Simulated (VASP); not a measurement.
Computed with PBE GGA, VASP's PBE PAW potentials (set 64) (plane waves; VASP).

The input files of a VASP run:

INCAR:
```
SYSTEM  =  NiO
PREC  =  Accurate; ENCUT  =  400; LREAL  =  .FALSE.
LASPH  =  .TRUE.
EDIFF  =  1E-6; NELM  =  100; ALGO  =  Normal
LMAXMIX  =  4
ISMEAR  =  -1; SIGMA  =  0.01
GGA  =  PE
ISPIN  =  2
ISIF  =  2
LWAVE  =  .FALSE.; LCHARG  =  .FALSE.; LORBIT  =  11
```

**POSCAR**
```
NiO
2.9587090
  0.0000000000   0.7071067144   0.7071067144
  0.7071067144   0.0000000000   0.7071067144
  0.7071067144   0.7071067144   0.0000000000
Ni O
1 1
Cartesian
  0.0000000000   0.0000000000   0.0000000000
  0.7071067144   0.7071067144   0.7071067144
```

File KPOINTS:
```
Automatic mesh
0
Gamma
4 4 4
0 0 0
```

POTCAR, in this order: Ni O (PBE.64 set). Program: vasp_std. The INCAR's line for the spin-polarised start is left out here.

What VASP printed:

File OSZICAR:
```
       N       E                     dE             d eps       ncg     rms          rms(c)
DAV:   1     0.708543254075E+02    0.70854E+02   -0.70557E+03   440   0.129E+03
DAV:   2    -0.948688719050E+01   -0.80341E+02   -0.70667E+02   441   0.255E+02
DAV:   3    -0.137671503943E+02   -0.42803E+01   -0.41369E+01   471   0.662E+01
DAV:   4    -0.138044191206E+02   -0.37269E-01   -0.37253E-01   446   0.623E+00
DAV:   5    -0.138050252791E+02   -0.60616E-03   -0.60615E-03   461   0.840E-01    0.150E+01
DAV:   6    -0.126706497926E+02    0.11344E+01   -0.21534E+01   431   0.884E+01    0.189E+01
DAV:   7    -0.115671045760E+02    0.11035E+01   -0.63601E+00   459   0.687E+01    0.583E+00
DAV:   8    -0.115500646114E+02    0.17040E-01   -0.35517E-01   496   0.811E+00    0.336E+00
DAV:   9    -0.115482007841E+02    0.18638E-02   -0.21524E-02   539   0.215E+00    0.828E-01
DAV:  10    -0.115478782303E+02    0.32255E-03   -0.34787E-03   449   0.115E+00    0.143E-01
DAV:  11    -0.115479737679E+02   -0.95538E-04   -0.15732E-04   480   0.151E-01    0.547E-02
DAV:  12    -0.115480012816E+02   -0.27514E-04   -0.25854E-05   475   0.106E-01    0.236E-02
DAV:  13    -0.115480075116E+02   -0.62300E-05   -0.44712E-06   476   0.306E-02    0.122E-02
DAV:  14    -0.115480063437E+02    0.11679E-05   -0.14537E-06   208   0.213E-02    0.295E-03
DAV:  15    -0.115480064355E+02   -0.91760E-07   -0.53437E-07   208   0.862E-03
   1 F= -.11548006E+02 E0= -.11547440E+02  d E =-.113199E-02  mag=     1.3750
```

### OUTCAR
```
------------------------ aborting loop because EDIFF is reached ----------------------------------------
  FORCE on cell =-STRESS in cart. coord.  units (eV):
  Direction    XX          YY          ZZ          XY          YZ          ZX
  --------------------------------------------------------------------------------------
  Total       -0.6611499     -0.6611499     -0.6611499     -0.0000000     -0.0000000      0.0000000
  in kB      -57.8387435    -57.8387435    -57.8387435     -0.0000000     -0.0000000      0.0000000
  external PRESSURE =     -57.8387435 kB  Pullay stress =       0.0000000 kB
  volume of cell :       18.31
      direct lattice vectors                 reciprocal lattice vectors
     0.000000000  2.092123000  2.092123000    -0.238991685  0.238991685  0.238991685
     2.092123000  0.000000000  2.092123000     0.238991685 -0.238991685  0.238991685
     2.092123000  2.092123000  0.000000000     0.238991685  0.238991685 -0.238991685
 POSITION                                       TOTAL-FORCE (eV/Angst)
 -----------------------------------------------------------------------------------
      0.00000      0.00000      0.00000         0.000000      0.000000      0.000000
      2.09212      2.09212      2.09212        -0.000000     -0.000000     -0.000000
 -----------------------------------------------------------------------------------
    total drift:                                0.000000     -0.000000      0.000000
  FREE ENERGIE OF THE ION-ELECTRON SYSTEM (eV)
  ---------------------------------------------------
  free  energy   TOTEN  =       -11.5480064355 eV

  energy  without entropy=      -11.5468744490  energy(sigma->0) =      -11.54744044

 total charge

# of ion       s       p       d       tot
------------------------------------------
    1        0.323   0.395   8.282   9.001
    2        1.588   3.410   0.000   4.998
--------------------------------------------------
tot          1.911   3.806   8.282  13.998

 magnetization (x)

# of ion       s       p       d       tot
------------------------------------------
    1        0.013   0.015   1.133   1.161
    2        0.023   0.157   0.000   0.180
--------------------------------------------------
tot          0.036   0.172   1.133   1.341
```
(Selected blocks of OUTCAR.)

### OUTCAR
```
 val. band max:        7.9208883640   @ k =  -0.2500   0.5000   0.2500

 cond. band min:       7.9751263685   @ k =  -0.2500   0.2500   0.0000


 Fermi energy:         7.9644702341

 spin component 1

 k-point     1 :       0.0000    0.0000    0.0000
  band No.  band energies     occupation
      1     -12.5754      1.00000
      2       4.7465      1.00000
      3       4.7465      1.00000
      4       4.7465      1.00000
      5       5.0937      1.00000
      6       5.0937      1.00000
      7       5.4218      1.00000
      8       5.4219      1.00000
      9       5.4219      1.00000
     10       9.3137      0.00000
     11      25.6459      0.00000
     12      26.7434      0.00000
     13      26.7434      0.00000

 k-point     2 :       0.2500    0.0000    0.0000
  band No.  band energies     occupation
      1     -11.9580      1.00000
      2       1.6647      1.00000
      3       2.8628      1.00000
      4       2.8628      1.00000
      5       5.7484      1.00000
      6       5.7485      1.00000
      7       6.0695      1.00000
      8       7.2364      1.00000
      9       7.2364      1.00000
     10      12.0235      0.00000
     11      19.9995      0.00000
     12      24.1187      0.00000
     13      24.1187      0.00000

 k-point     3 :       0.5000    0.0000    0.0000
  band No.  band energies     occupation
      1     -11.2252      1.00000
      2      -0.3679      1.00000
      3       2.0567      1.00000
      4       2.0567      1.00000
      5       6.1415      1.00000
      6       6.1415      1.00000
      7       6.6227      1.00000
      8       8.2954      0.00000
      9       8.2955      0.00000
     10      13.3987      0.00000
     11      17.7434      0.00000
     12      21.8287      0.00000
     13      21.8287      0.00000

 k-point     4 :       0.2500    0.2500    0.0000
  band No.  band energies     occupation
      1     -11.8305      1.00000
...
```

At this cut-off the stress carries a Pulay error, which pulls relaxed volumes low.  The run has a spin-polarised start. With one Ni in the cell the order can only be ferromagnetic, whereas NiO's ground state is antiferromagnetic and insulating. This run is metallic, with partly filled levels at the Fermi energy, so the printed band edges don't mark a real gap.

The structure comes from a computed database's NiO entry; how it stands against other phases isn't given here. The cell was not relaxed at this level. The k-mesh is coarse (spacing up to 0.65 per Å, 2π included), so the numbers may not be converged in it. The run is one of a series of settings (KPOINTS 4×4×4 Γ-centred mesh against the base run), some of them coarse on purpose.
